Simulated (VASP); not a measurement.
Output of a VASP run:

OSZICAR:
```
       N       E                     dE             d eps       ncg     rms          rms(c)
DAV:   1     0.860176689228E+02    0.86018E+02   -0.91471E+03  1277   0.275E+03
DAV:   2     0.186033417358E+01   -0.84157E+02   -0.80914E+02  1287   0.462E+02
DAV:   3    -0.756061886392E+01   -0.94210E+01   -0.93317E+01  1492   0.977E+01
DAV:   4    -0.778253554769E+01   -0.22192E+00   -0.22186E+00  1432   0.160E+01
DAV:   5    -0.778663296406E+01   -0.40974E-02   -0.40973E-02  1482   0.241E+00    0.433E+00
DAV:   6    -0.730502014479E+01    0.48161E+00   -0.45610E-01  1457   0.397E+00    0.235E+00
DAV:   7    -0.715839591726E+01    0.14662E+00   -0.31116E-01  1427   0.424E+00    0.463E-01
DAV:   8    -0.715591135166E+01    0.24846E-02   -0.12088E-02  1532   0.192E+00    0.132E-01
DAV:   9    -0.715568430487E+01    0.22705E-03   -0.52759E-04  1527   0.484E-01    0.312E-02
DAV:  10    -0.715567348170E+01    0.10823E-04   -0.27190E-05  1709   0.719E-02    0.100E-02
DAV:  11    -0.715567185320E+01    0.16285E-05   -0.25333E-06  1364   0.275E-02    0.202E-03
DAV:  12    -0.715567180022E+01    0.52980E-07   -0.41284E-07   826   0.712E-03
   1 F= 0.51281198E+01 E0= 0.51281158E+01  d E =0.512812E+01
```

OUTCAR:
```
------------------------ aborting loop because EDIFF is reached ----------------------------------------
  FORCE on cell =-STRESS in cart. coord.  units (eV):
  Direction    XX          YY          ZZ          XY          YZ          ZX
  --------------------------------------------------------------------------------------
  Total       12.2679800     12.2679800     12.2679800      0.0000000      0.0000000      0.0000000
  in kB      449.4207625    449.4207625    449.4207625      0.0000000      0.0000000      0.0000000
  external PRESSURE =      -0.5792375 kB  Pullay stress =     450.0000000 kB
  volume of cell :       43.74
      direct lattice vectors                 reciprocal lattice vectors
     0.000000000  2.796405651  2.796405651    -0.178800955  0.178800955  0.178800955
     2.796405651  0.000000000  2.796405651     0.178800955 -0.178800955  0.178800955
     2.796405651  2.796405651  0.000000000     0.178800955  0.178800955 -0.178800955
  FREE ENERGIE OF THE ION-ELECTRON SYSTEM (eV)
  ---------------------------------------------------
  free  energy   TOTEN  =        -7.1556718002 eV

  energy  without entropy=       -7.1556837419  energy(sigma->0) =       -7.15567578
  enthalpy is  TOTEN    =         5.1281198181 eV   P V=       12.2837916183

 reached required accuracy - stopping structural energy minimisation
```
(Selected blocks of OUTCAR.)

### POSCAR
```
Mg2Ge
1
    0.0000000000     2.7964056514     2.7964056514
    2.7964056514     0.0000000000     2.7964056514
    2.7964056514     2.7964056514    -0.0000000000
Mg Ge
2 1
Direct
  0.2500000000   0.2500000000   0.2500000000
  0.7500000000   0.7500000000   0.7500000000
  0.0000000000   0.0000000000   0.0000000000
```

Question: Reconstruct the remaining input files.

Answer: One answer among several that fit: the input of the run itself, PBEsol GGA, plane waves, VASP's PBE PAW potentials (set 64).

File KPOINTS:
```
Automatic
0
gamma
10 10 10
```

**INCAR**
```
# general
SYSTEM  = Mg2Ge
PREC    = Accurate
ENCUT   = 500
LREAL   = F
LASPH   = T

# electronic loop
EDIFF   = 1E-6
NELM    = 100
ALGO    = Normal
LMAXMIX = 4

# smearing
ISMEAR  = 1
SIGMA   = 0.1

# functional
GGA     = PS

# ions
IBRION  = 2
NSW     = 40
ISIF    = 3
EDIFFG  = -0.02
PSTRESS = 450

# output
LWAVE   = F
LCHARG  = F
```

POTCAR, in this order: Mg Ge_d (PBE.64 set). Program: vasp_std.

The compound is Mg2Ge in the antifluorite structure. It was relaxed first under an external pressure of 45 GPa.
